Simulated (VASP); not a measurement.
Calculation: PW91 GGA, VASP's PBE PAW potentials (set 64) (plane waves; VASP).

The input files of a VASP run:

### POSCAR
```
Ni3Fe
1
    3.5428212721     0.0000000000    -0.0000000000
    0.0000000000     3.5428212721     0.0000000000
   -0.0000000000     0.0000000000     3.5428212721
Fe Ni
1 3
Direct
  0.0000000000   0.0000000000   0.0000000000
  0.0000000000   0.5000000000   0.5000000000
  0.5000000000   0.0000000000   0.5000000000
  0.5000000000   0.5000000000   0.0000000000
```

KPOINTS:
```
k-points along high-symmetry lines
15
Line-mode
Reciprocal
  0.000000   0.000000   0.000000 ! GAMMA
  0.000000   0.500000   0.000000 ! X

  0.000000   0.500000   0.000000 ! X
  0.500000   0.500000   0.000000 ! M

  0.500000   0.500000   0.000000 ! M
  0.000000   0.000000   0.000000 ! GAMMA

  0.000000   0.000000   0.000000 ! GAMMA
  0.500000   0.500000   0.500000 ! R

  0.500000   0.500000   0.500000 ! R
  0.000000   0.500000   0.000000 ! X

  0.500000   0.500000   0.500000 ! R
  0.500000   0.500000   0.000000 ! M
```

INCAR:
```
! general
SYSTEM =Ni3Fe
PREC   =Accurate
ENCUT  =520
LREAL  =F
LASPH  =T
ICHARG =11

! electronic loop
EDIFF  =1E-7
NELM   =100
ALGO   =Normal
LMAXMIX=4

! smearing
ISMEAR =0
SIGMA  =0.05

! functional
GGA    =91

! spin
ISPIN  =2
MAGMOM =2.9 3*0.6

! output
LWAVE  =F
LCHARG =F
LORBIT =11
```

POTCAR, in this order: Fe Ni (PBE.64 set). Program: vasp_std. Read from the step before: CHGCAR.

The run wrote:

OSZICAR:
```
       N       E                     dE             d eps       ncg     rms          rms(c)
DAV:   1     0.236166398147E+03    0.23617E+03   -0.17827E+04  9232   0.217E+03
DAV:   2    -0.104281495222E+02   -0.24659E+03   -0.23805E+03  9097   0.366E+02
DAV:   3    -0.230160406688E+02   -0.12588E+02   -0.11845E+02  9312   0.113E+02
DAV:   4    -0.231960796187E+02   -0.18004E+00   -0.17941E+00  9844   0.134E+01
DAV:   5    -0.232014618671E+02   -0.53822E-02   -0.53817E-02 12507   0.183E+00
DAV:   6    -0.232015910506E+02   -0.12918E-03   -0.12918E-03 10682   0.264E-01
DAV:   7    -0.232015943016E+02   -0.32510E-05   -0.32523E-05 12726   0.362E-02
DAV:   8    -0.232015943554E+02   -0.53712E-07   -0.52299E-07  7930   0.439E-03
   1 F= -.23201594E+02 E0= -.23199233E+02  d E =-.472283E-02  mag=     4.6130
```

OUTCAR:
```



 magnetization (x)

# of ion       s       p       d       tot
------------------------------------------
    1        0.008   0.004   2.839   2.851
    2       -0.018  -0.032   0.714   0.664
    3       -0.018  -0.032   0.714   0.664
    4       -0.018  -0.032   0.714   0.664
--------------------------------------------------
tot         -0.045  -0.093   4.981   4.843
```
(Selected blocks of OUTCAR.)

**OUTCAR**
```
 val. band max:        8.5828136043   @ k =   0.1786   0.1786   0.0000

 cond. band min:       8.5850018766   @ k =   0.5000   0.5000   0.3929



 spin component 1

 k-point     1 :       0.0000    0.0000    0.0000
  band No.  band energies     occupation
      1      -0.5034      1.00000
      2       3.3096      1.00000
      3       3.3096      1.00000
      4       3.9284      1.00000
      5       4.0257      1.00000
      6       4.0257      1.00000
      7       4.0257      1.00000
      8       5.8921      1.00000
      9       5.8921      1.00000
     10       5.8921      1.00000
     11       6.9300      1.00000
     12       6.9300      1.00000
     13       7.7304      1.00000
     14       7.7304      1.00000
     15       7.7719      1.00000
     16       7.8723      1.00000
     17       7.8723      1.00000
     18       7.8723      1.00000
     19       7.9675      1.00000
     20       7.9675      1.00000
     21       7.9675      1.00000
     22      10.8134      0.00000
     23      10.8134      0.00000
     24      10.8134      0.00000
     25      17.4455      0.00000

 k-point     2 :       0.0000    0.0357    0.0000
  band No.  band energies     occupation
      1      -0.4869      1.00000
      2       3.3152      1.00000
      3       3.3176      1.00000
      4       3.9345      1.00000
      5       4.0307      1.00000
      6       4.0314      1.00000
      7       4.0314      1.00000
      8       5.8861      1.00000
      9       5.8966      1.00000
     10       5.8966      1.00000
     11       6.9238      1.00000
     12       6.9319      1.00000
     13       7.7229      1.00000
     14       7.7268      1.00000
     15       7.7666      1.00000
     16       7.8437      1.00000
     17       7.8437      1.00000
     18       7.8723      1.00000
     19       7.9461      1.00000
     20       7.9461      1.00000
     21       7.9675      1.00000
     22      10.7194      0.00000
...
```

The density is held fixed in this step, so its total energy and stress have no physical meaning. The k-points lie only on high-symmetry lines, so the occupations, the Fermi level and the magnetic moments printed here aren't those of a full mesh. Ni3Fe is a metal: the small step between the printed band edges is no band gap.

The compound is Ni3Fe in the L1_2 structure. It was relaxed first.
